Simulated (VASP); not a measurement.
# InAg: energy along a vibration (SMASS = -2)

InAg, P4mm (no. 99), 2 atoms in the cell. R2SCAN, energy along a line of displacements; PAW potentials In_d, Ag (PBE set).

Mode: optical mode at Gamma along x; Step along the mode (Å): 0.02.

## Input

INCAR:
```
SYSTEM = InAg
ALGO = Normal
EDIFF = 1E-7
ENCUT = 380
IBRION = 0
ISMEAR = 1
ISYM = 0
KPAR = 2
LASPH = .TRUE.
LCHARG = .FALSE.
LMIXTAU = .TRUE.
LREAL = .FALSE.
LWAVE = .FALSE.
METAGGA = R2SCAN
NELMIN = 4
NSW = 9
POTIM = 1
PREC = Accurate
SIGMA = 0.15
SMASS = -2
```

KPOINTS:
```
Automatic mesh
0
Gamma
  11 11 11
  0 0 0
```

POSCAR:
```
InAg
1.0
    3.4647886600      0.0000000000      0.0000000000
    0.0000000000      3.4647886600      0.0000000000
    0.0000000000      0.0000000000      3.4647886600
In Ag
1 1
Direct
    0.4888155826      0.5000000000      0.5000000000
    0.0119050140      0.0000000000      0.0000000000

    0.0096879106   0.0000000000   0.0000000000
   -0.0103120894   0.0000000000   0.0000000000
```

Commands:
```
cat potpaw_PBE.64/In_d/POTCAR potpaw_PBE.64/Ag/POTCAR > POTCAR
mpirun -np 2 vasp_std > vasp.out
```

## Result

- Harmonic frequency (THz, negative if unstable): 2.88
- Force constant (eV/Å²): 1.89
- Cubic term (eV/Å³): 0.0
- Quartic term (eV/Å⁴): 0

Energy along the mode:

| Displacement (Å) | Energy (meV) |
|---|---|
| -0.080 | 6.078 |
| -0.060 | 3.415 |
| -0.040 | 1.516 |
| -0.020 | 0.379 |
| 0.000 | 0.000 |
| 0.020 | 0.379 |
| 0.040 | 1.516 |
| 0.060 | 3.415 |
| 0.080 | 6.078 |

OSZICAR:
```
N       E                     dE             d eps       ncg     rms          rms(c)
DAV:   1     0.104563359510E+03    0.10456E+03   -0.10625E+04 21888   0.160E+03
DAV:   2    -0.436484397129E+02   -0.14821E+03   -0.14502E+03 22112   0.353E+02
DAV:   3    -0.498345315500E+02   -0.61861E+01   -0.61563E+01 26816   0.809E+01
DAV:   4    -0.499480732220E+02   -0.11354E+00   -0.11352E+00 26392   0.104E+01
DAV:   5    -0.499535945117E+02   -0.55213E-02   -0.55212E-02 30640   0.194E+00    0.733E+00
DAV:   6    -0.438768818498E+02    0.60767E+01   -0.96672E+00 21336   0.416E+01    0.657E+00
DAV:   7    -0.438064687815E+02    0.70413E-01   -0.65537E-01 22664   0.991E+00    0.307E+00
DAV:   8    -0.437807805658E+02    0.25688E-01   -0.21514E-01 22280   0.465E+00    0.992E-01
DAV:   9    -0.438187719360E+02   -0.37991E-01   -0.66220E-02 22200   0.300E+00    0.304E-01
DAV:  10    -0.438218919695E+02   -0.31200E-02   -0.16369E-02 22680   0.142E+00    0.129E-01
DAV:  11    -0.438236662173E+02   -0.17742E-02   -0.26813E-03 24648   0.444E-01    0.668E-02
DAV:  12    -0.438236104992E+02    0.55718E-04   -0.23476E-04 28248   0.167E-01    0.814E-02
[... left out ...]
      7 T=  8919. E= -.42675406E+02 F= -.43828281E+02 E0= -.43827697E+02  EK= 0.11529E+01 SP= 0.00E+00 SK= 0.00E+00
      8 T=  8919. E= -.42673507E+02 F= -.43826382E+02 E0= -.43825786E+02  EK= 0.11529E+01 SP= 0.00E+00 SK= 0.00E+00
[... last step whole ...]
       N       E                     dE             d eps       ncg     rms          rms(c)
DAV:   1    -0.438237021244E+02    0.26797E-02   -0.96741E-03 42120   0.106E+00    0.145E-03
DAV:   2    -0.438237135638E+02   -0.11439E-04   -0.21391E-05 22952   0.393E-02    0.104E-03
DAV:   3    -0.438237184459E+02   -0.48822E-05   -0.29400E-06 21912   0.166E-02    0.391E-04
DAV:   4    -0.438237184657E+02   -0.19751E-07   -0.25799E-08 16088   0.174E-03
      9 T=  8919. E= -.42670844E+02 F= -.43823718E+02 E0= -.43823108E+02  EK= 0.11529E+01 SP= 0.00E+00 SK= 0.00E+00
```

Limits: NELMIN = 4 forces that many electronic steps, so a loose EDIFF looks better here than it is.

VASP 6.6.1 took 1141 s on 2 cores (Intel Xeon Platinum 8259CL @ 2.50GHz (Skylake/Cascade Lake)), a shared host.
